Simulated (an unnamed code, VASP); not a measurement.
**Cross-check of B65N63 (B_N) between VASP and the unnamed code**

Aim: how closely do two programs agree when they are given the same cell, functional and k mesh? The cell is taken from a series of runs on this material, whose earlier steps may have relaxed, scaled, displaced or heated it; both programs get it as it stands.

Calculated with the unnamed code; plane waves, with VASP 6.6.1 beside it; r2SCAN.

## 1. Set-up

The cell holds 128 atoms: 65 B and 63 N. Its edges and angles: a = 10.207 Å, b = 10.207 Å, c = 10.207 Å, α = 60.0°, β = 60.0°, γ = 60.0°. It derives from BN (BN (F-43m)). Nearest the centre at fractional (0.312, 0.562, 0.562): B28 at 0.09 Å, B44 at 1.61 Å, B32 at 1.61 Å, B29 at 1.62 Å, B27 at 1.64 Å, N91 at 2.56 Å, N88 at 2.56 Å, N76 at 2.57 Å. The cell carries charge −1.

## 2. The unnamed code: single point, r2SCAN

The unnamed code runs on its PAW soft_1 files.

With cell and atoms fixed, the geometry can't cause a difference; cores, projectors, grids and the points listed under the comparison can.

Input file input.yaml:

```yaml
crystal:
  checkpoint: "../qm1_M1.relax.run"
  host: checkpoint
total_charge: -1
basis:
  ecutwfc: 500
  xc_grid: 2
hamiltonian:
  xc: r2scan
  pseudopotentials: { kind: paw, paw: { folder: soft_1 } }
kpoints:
  mp_grid: { grid: [2, 2, 2], shift: [0.5, 0.5, 0.5] }
magnetization:
  spin_polarized: true
  initial_magnetization: 1
  spin_locking: { lock_magnetization: hard }
scf:
  occupations: { method: fermi_dirac, width: 0.01 }
  max_iter: 60
output:
  forces: true
  eigenvalues: true
  charged_corrections:
    epsilon: 4.64
    static_epsilon: 6.93
    defect_position: [0.3125, 0.5625, 0.5625]
  eigenstates: { localisation: true }
  populations: true
  efg: {}
checkpoint:
  read: "../qm1_M1.relax.run"
  write: "../qm1_M1.point.run"
  compress: false
  write_wavefunctions: false
  write_every: 100000
```

Started as:

```bash
dft run input.yaml --threads 8 --pin off --max-ram 22609MiB --backend cpu --events-out ev --progress --plain --runs-dir out
```

Numbers of over 12 decimals in the logs are rounded to 6 here.

The program printed:

```text
Warning: This run holds its total moment fixed (magnetization.spin_locking.lock_magnetization: hard) and mixes its density by anderson or broyden (scf.mixing.algorithm, typed or taken by auto). Slabs with a fixed moment have converged under broyden above another state at the same moment, at the default mixing steps and at smaller ones, and under scf.lower_state_search: standard, light or off a state that such a mixer [...]
crystal.checkpoint: the structure is that of <dir>, a `relax` run, at its step 6: its result, under r2scan at a charge of -1 e; 128 atoms read, 0 with a starting moment; crystal.structure_sha256 for this input is
Engine: dft, aarch64-unknown-linux-gnu
Pseudopotentials: kind: paw
Pseudopotential: B, paw, valence charge 3, recommended cutoff 500 eV (meta_gga), soft_1/B.paw
Pseudopotential: N, paw, valence charge 5, recommended cutoff 500 eV (meta_gga), soft_1/N.paw
Functional definition: r2SCAN
  parameter k0 = 0.174
  parameter k1 = 0.065
  parameter a1 = 4.9479
  exchange = r2scan_x(k0 = k0, k1 = k1, a1 = a1)
  correlation = r2scan_c
Crystal: 128 atoms, lattice volume = 752.023 Å³
Basis set: ecut = 500 eV, 19195 PW (Γ), exchange–correlation on 150×150×150 points (8 copies of the dense FFT grid, shifted against one another)
Bands: 384, of which v1, the nominal top of the filled ones, is band 256 counted from 1 (255 counted from 0)
Symmetry: 1 space group operations
Space group: P1 (ITA 1), of the structure as read, at distance tolerance 9.1e-5 Å
Magnetic group: BNS 1.1 (UNI 1), of the structure as read, at distance tolerance 9.1e-5 Å
k-points: 4 of 8 (time reversal used)
Non-local potential: B, projectors of the file, l = 0: 2, l = 1: 2, l = 2: 1
Non-local potential: N, projectors of the file, l = 0: 2, l = 1: 2, l = 2: 1
PAW form: soft (Blöchl's): semilocal exchange-correlation on the pseudo side does not see the compensation charge
PAW frozen core: B, regenerated for the run's functional (the file was generated under x = pbe(κ = 0.804, μ = 0.219515), c = pbe(β = 0.066725))
PAW frozen core: N, regenerated for the run's functional (the file was generated under x = pbe(κ = 0.804, μ = 0.219515), c = pbe(β = 0.066725))
PAW one-centre angular grid: B, 302 points (default); XC on 223 of its mesh's 2233 points in the sphere
PAW one-centre angular grid: N, 302 points (default); XC on 160 Gauss nodes
Initial density: read from a saved state, or passed on in memory by an earlier SCF of this step, an earlier step, the calling program or the single point that the run made first
Stability of the state it starts from, as read at its close in the collinear treatment: not read, because the mixer in use, unlike msr1, does not test its closes by its own steps (another_mixer); its run was given moments
Starting moments: Σ|m| = 1 μB on 128 of 128 sites; this step starts from the density that it was given
Initial wavefunctions: pseudopotential atomic-orbital guess — the wavefunctions supplied were not used: k-point sampling differs
Functional: x = r2scan, c = r2scan; τ floored in thin density (d = 2e-4 eV/Å³)
iter 1 solved again at ethr=3.04e-6 eV; its pass at ethr=3.10e-3 eV (dr2=1.55e-2 eV) is discarded
SCF iter   1: F=—  HF=-34567.564702 eV  |F-HF|=—  |Δ(HF+E_count)|=         —  Δρ=9.15e-4 (↑9.07e-4 ↓9.15e-4)  dr2=1.61e-2  dr2_τ=4.93e-4  dr2_m=4.94e-6  M=1.000 μB ∫|m|=1.157 μB  β_m=1.20  ethr=3.04e-6  ⟨swp⟩=10.0  Hψ=22577  notcnv=0  defer=58
preconditioner: auto → Resta (q_TF=auto, 2.558 Å⁻¹)  ε∞=3.7  [insulator: Δε(μ)=1.263 eV  Ē_g=18.803 eV  σ=0.010 eV  W_gap=1.00  n_scr=180 (ndim 8)  ℏωp=30.6 eV  f_vac=0.000  D(μ)=0.00/eV (n_scr^D=0)  ε∞_Penn≈3.7]
spin=Collinear: Resta preconditioning applied to the charge; magnetization (m = ρ↑ − ρ↓) channel mixes plain (no charge-response kernel on spin).
SCF iter   2: F=—  HF=-34567.562818 eV  |F-HF|=—  |Δ(HF+E_count)|=   1.88e-3  Δρ=5.81e-4 (↑5.78e-4 ↓5.81e-4)  dr2=5.80e-3  dr2_τ=5.60e-5  dr2_m=4.91e-7  M=1.000 μB ∫|m|=1.157 μB  β_m=1.20  ethr=3.04e-6  ⟨swp⟩=1.5  Hψ=3540  notcnv=0  defer=55  κ⁻¹=1.0e0(r=1)
SCF iter   3: F=—  HF=-34567.562569 eV  |F-HF|=—  |Δ(HF+E_count)|=   2.49e-4  Δρ=2.65e-4 (↑2.65e-4 ↓2.65e-4)  dr2=9.76e-4  dr2_τ=9.11e-6  dr2_m=8.66e-8  M=1.000 μB ∫|m|=1.157 μB  β_m=1.20  ethr=1.14e-6  ⟨swp⟩=2.1  Hψ=3628  notcnv=0  defer=55  κ⁻¹=7.8e-2(r=2)
[...]
k-point 3 ↓: bands = [... 252 lower, 10.6062, 12.3769, 12.5978, 13.9547, 16.7933, 17.4104, 17.4404, 17.4811, ... 124 higher]
--- Löwdin populations: 128 sites ---
  site symbol       q [e]    m [muB]
     0      B      2.6631     0.0000
     1      N      5.3166     0.0000
     2      B      2.6622     0.0000
     3      N      5.3182     0.0001
     4      B      2.6671    -0.0003
     5      N      5.3176    -0.0000
     6      B      2.6624     0.0000
     7      N      5.3167     0.0000
     8      B      2.6622     0.0000
     9      N      5.3182     0.0001
    10      B      2.6664     0.0004
    11      N      5.3171     0.0001
    12      B      2.6653     0.0007
    13      N      5.3174     0.0002
    14      B      2.6630     0.0001
    15      N      5.3164    -0.0002
    16      B      2.6671    -0.0003
    17      N      5.3176    -0.0000
    18      B      2.6653     0.0007
    19      N      5.3174     0.0002
    20      B      2.6636     0.0114
    21      N      5.3010     0.0188
    22      B      2.6529    -0.0002
    23      N      5.3018     0.0011
[...]
120      B      2.6618     0.0000
   121      N      5.3167     0.0001
   122      B      2.6624     0.0000
   123      N      5.3168     0.0000
   124      B      2.6626    -0.0003
   125      N      5.3160    -0.0001
   126      B      2.6616    -0.0000
   127      N      5.3159     0.0008
  spilling = 0.003884 (of n_electrons = 511.000000)
```

The job ended after 3.9 min (8 threads of Arm Neoverse V2, shared host; peak memory 12 GiB).

Reading the cycles: dr2 is the Hartree energy of the density residual (eV), the measure of convergence; HF is the Harris–Foulkes estimate of the energy, which meets the free energy F at convergence.

## 3. VASP: single point, r2SCAN

The same cell, functional, mesh and smearing now go to VASP, with its own data sets.

Lines of VASP's logs that name or quote its potential files are left out.

Input file INCAR:

```
SYSTEM = B65N63
PREC = Accurate
ENCUT = 580
EDIFF = 1E-06
NELM = 200
ISMEAR = -1
SIGMA = 0.01
LREAL = Auto
ALGO = Normal
METAGGA = R2SCAN
LASPH = .TRUE.
NELECT = 511
NBANDS = 345
ISPIN = 2
MAGMOM = 0 -0 -0 0 -0 0 0 0 -0 0 0.01 0 0 0 0 0 -0 -0 0 -0 -0 0 0.01 0 0 0.01 0.14 0.15 0.01 -0 0 0.01 -0 0 0 -0 -0 0 0 0 0 -0 0 0.01 -0 -0 0 -0 -0 0 0 -0 0 0 -0 -0 0 -0 -0 0 -0 0 0 -0 -0 0 0 -0 0 0 0 0 -0 -0 0 0.02 0 0 -0 0 -0 -0 -0 0.01 -0 -0 0 0.02 0 0.01 0.02 0.03 -0 0 0.03 0 0 0 -0 0 0 -0 0 -0 -0 0 0.03 0 0 -0 0 0 -0 0 -0 0 0 0 -0 0 -0 -0 0.01 -0 0 0 -0 0
LORBIT = 11
LWAVE = .FALSE.
LCHARG = .FALSE.
ISIF = 2
ISYM = 0
NUPDOWN = 1
GGA_COMPAT = .FALSE.
LMIXTAU = .TRUE.
```

Input file POSCAR:

```
B65N63
1.0
    0.0000000000      7.2177244223      7.2177244223
    7.2177244223      0.0000000000      7.2177244223
    7.2177244223      7.2177244223      0.0000000000
B N
65 63
Direct
    0.9995430363      0.9995309070      0.0003298379
    0.9995264544      0.9997123511      0.2505176637
    0.9979424903      0.0001541251      0.5007995743
[... 7 atom lines left out ...]
    0.9987085439      0.5000500280      0.5008307722
    0.9993760442      0.4999643533      0.7513659185
[... 2 atom lines left out ...]
    0.9993547541      0.7505709575      0.5007515744
    0.9997163361      0.7490067159      0.7498201459
[... 1 atom line left out ...]
    0.2498452340      0.0001809182      0.2488811221
    0.2497206540      0.9996571916      0.5006727658
[... 3 atom lines left out ...]
    0.2498329810      0.2489742854      0.5008202942
    0.2497590801      0.2495981053      0.7513596021
    0.2497234229      0.4998775363      0.0004859828
    0.2498465649      0.5000493719      0.2497531308
    0.2462253773      0.4969521349      0.4976759635
    0.3159020282      0.5658192838      0.5666292206
    0.2454835295      0.4953776167      0.7568387047
[... 1 atom line left out ...]
    0.2497666295      0.7505540912      0.2503763897
    0.2453756037      0.7560083327      0.4961506823
    0.2498176259      0.7487625555      0.7495594276
[... 6 atom lines left out ...]
    0.5003429520      0.2496906221      0.5007696578
    0.4989061816      0.2498272434      0.7498496565
[... 1 atom line left out ...]
    0.5003362024      0.4999924219      0.2504944570
    0.5059094245      0.4956552506      0.4965760589
    0.4986859957      0.4999842140      0.7495788820
[... 1 atom line left out ...]
    0.4989018790      0.7490189339      0.2506595263
    0.4986732854      0.7487734560      0.5007730471
[... 7 atom lines left out ...]
    0.7500036086      0.2481109029      0.5008161307
[... 2 atom lines left out ...]
    0.7499734079      0.5000416228      0.2489117601
    0.7495936321      0.4998920946      0.5006886763
[... 12 atom lines left out ...]
    0.0618729901      0.3120666698      0.8132700996
[... 2 atom lines left out ...]
    0.0605961319      0.5625561406      0.5633369393
    0.0574590392      0.5615306635      0.8178832374
[... 1 atom line left out ...]
    0.0618632866      0.8124691342      0.3128570586
    0.0574343695      0.8170852332      0.5623284962
    0.0619361802      0.8120031648      0.8128134329
[... 6 atom lines left out ...]
    0.3122861333      0.3110387989      0.5633503924
    0.3113915907      0.3075606738      0.8179508358
[... 1 atom line left out ...]
    0.3122815595      0.5625739167      0.3117882327
    0.3117636735      0.5618666961      0.8160682588
[... 1 atom line left out ...]
    0.3113823793      0.8171327104      0.3083488321
    0.3117635822      0.8151942394      0.5626929219
[... 6 atom lines left out ...]
    0.5622526112      0.3121028645      0.3129020602
    0.5669845331      0.3076136668      0.5623883330
    0.5618798894      0.3120715115      0.8128499294
[... 1 atom line left out ...]
    0.5669720057      0.5615857829      0.3084164810
    0.5653371282      0.5618882723      0.5627167209
[... 2 atom lines left out ...]
    0.5618675303      0.8120320339      0.3128920426
[... 17 atom lines left out ...]
    0.8114435746      0.8122982842      0.8131114466
```

Input file KPOINTS:

```
Points of the shifted mesh
8
Reciprocal
 0.2500000000  0.2500000000  0.2500000000 1
 0.2500000000  0.2500000000  0.7500000000 1
 0.2500000000  0.7500000000  0.2500000000 1
 0.2500000000  0.7500000000  0.7500000000 1
 0.7500000000  0.2500000000  0.2500000000 1
 0.7500000000  0.2500000000  0.7500000000 1
 0.7500000000  0.7500000000  0.2500000000 1
 0.7500000000  0.7500000000  0.7500000000 1
```

PAW data sets: B and N (PBE family, release 64).

Started as:

```bash
export OMP_NUM_THREADS=3
mpirun -np 1 vasp_std
```

The program printed:

```text
[banner, memory and clock lines left out]
running    1 mpi-ranks, on    1 nodes
[...]
Offloading initialized ...    1 GPUs detected
[...]
|                                                                             |
|               ----> ADVICE to this user running VASP <----                  |
|                                                                             |
|     You enforced a specific xc type in the INCAR file but a different       |
|     [... a line on the potential file left out ...]
|     I HOPE YOU KNOW WHAT YOU ARE DOING!                                     |
|                                                                             |

 LDA part: xc-table for (None), standard interpolation
 POSCAR, INCAR and KPOINTS ok, starting setup
[...]
entering main loop
       N       E                     dE             d eps       ncg     rms          rms(c)
DAV:   1     0.231763270077E+04    0.23176E+04   -0.30006E+05 11040   0.165E+03
DAV:   2    -0.122373930731E+04   -0.35414E+04   -0.33900E+04 13480   0.379E+02
DAV:   3    -0.141404482377E+04   -0.19031E+03   -0.18884E+03 13784   0.904E+01
DAV:   4    -0.141690287765E+04   -0.28581E+01   -0.28483E+01 13528   0.108E+01
DAV:   5    -0.141695838047E+04   -0.55503E-01   -0.55422E-01 13584   0.131E+00BRMIX: very serious problems
 the old and the new charge density differ
 old charge density:   510.00000 new  510.99999
    0.532E+01
DAV:   6    -0.120897199871E+04    0.20799E+03   -0.11043E+02 13144   0.166E+01    0.282E+01
DAV:   7    -0.120841503257E+04    0.55697E+00   -0.21947E+01 13672   0.889E+00    0.147E+01
DAV:   8    -0.120831782892E+04    0.97204E-01   -0.33820E+00 13288   0.333E+00    0.222E+00
DAV:   9    -0.120831101224E+04    0.68167E-02   -0.44169E-01 13296   0.145E+00    0.110E+00
[...]
DAV:  14    -0.120830462292E+04   -0.20251E-04   -0.10787E-04 13232   0.217E-02    0.253E-02
DAV:  15    -0.120830462210E+04    0.82793E-06   -0.22089E-05 13272   0.948E-03    0.875E-03
DAV:  16    -0.120830462294E+04   -0.84028E-06   -0.16104E-06  8800   0.268E-03
   1 F= -.12083046E+04 E0= -.12083046E+04  d E =-.533158E-12  mag=     1.0000
```

Parts of OUTCAR (step 3):

```text
 magnetization (x)
# of ion       s       p       d       tot
------------------------------------------
    1        0.000   0.000   0.000   0.000
    2       -0.000  -0.000   0.000  -0.000
    3       -0.000  -0.000   0.000  -0.000
    4        0.000   0.000   0.000   0.000
    5       -0.000  -0.000   0.000  -0.000
    6        0.000   0.000   0.000   0.000
[...]
126       -0.000   0.000   0.000   0.000
  127       -0.000  -0.000   0.000  -0.000
  128        0.000   0.001   0.000   0.001
--------------------------------------------------
tot          0.091   0.688   0.000   0.780
```

The run ends at a pressure of 6.56 GPa, with forces up to 0.096 eV/Å.

## 4. Side by side

Known differences besides the potentials themselves: VASP starts from the moments at which the unnamed code ended; VASP keeps PBE cores, the unnamed code makes them for the functional; the cutoff is 500 eV in the unnamed code and 580 eV in VASP (PREC = Accurate, projectors in real space); site moments are counted in spheres of each program's own size. Total energies have different zeros and are not compared.

Compared:

| quantity | unnamed code | VASP | difference |
| --- | --- | --- | --- |
| total moment, fixed by the input (μB) | 1.00 | 1.00 | 0.00 |
| moment on B28 (μB) | 0.14 | 0.27 | -0.12 |
| moment on B27 (μB) | 0.14 | 0.25 | -0.12 |

Forces on 8 of the 128 atoms, those with the largest forces and the largest differences (eV/Å; atoms numbered as in POSCAR):

| atom | unnamed code x, y, z | VASP x, y, z |
| --- | --- | --- |
| B28 | -0.065, -0.064, -0.080 | -0.049, -0.050, -0.067 |
| B29 | 0.046, 0.031, 0.009 | 0.027, 0.011, 0.040 |
| B32 | 0.050, 0.012, 0.044 | 0.032, 0.044, 0.024 |
| B44 | -0.007, 0.037, 0.054 | 0.024, 0.019, 0.035 |
| N80 | -0.043, 0.009, -0.027 | -0.047, 0.017, -0.033 |
| N89 | -0.035, -0.039, 0.009 | -0.041, -0.043, 0.016 |
| N103 | 0.010, -0.041, -0.034 | 0.019, -0.046, -0.039 |
| N106 | 0.015, -0.026, -0.046 | 0.024, -0.031, -0.051 |

The forces differ by 5.1 meV/Å r.m.s., which is 21.2 % of the r.m.s. force of 0.024 eV/Å (both taken over all components). The cell carries a charge of -1 e against a uniform background, so its pressure also hangs on how the neutralising background is counted, and in a defect's cell a gap may be the spacing between its levels. The total moments and the pattern agree; the site moments differ because the programs count them in spheres of different size.

## 5. What came out

```yaml
difference_in_moment_on_b28_single_point_r2scan: -0.12 μB
```

In words: The difference in moment on B28 is -0.12 μB (single point, r2SCAN). How closely two codes agree says nothing of how well the functional describes the real material.

[Lines on the potential files, build, host, timing and source positions are cut from VASP's logs without a mark.]

[Logs are printed without paths, hosts, clocks, repeated set-up lines and the standing remarks that a program may print on its own settings, such as how far it seeks lower states.]

[Hosts, paths, dates, database ids (printed as entryN), source tags and the programs' standing remarks are cut or masked in the printed files.]

[VASP runs that did not converge can be left out without a line of their own.]
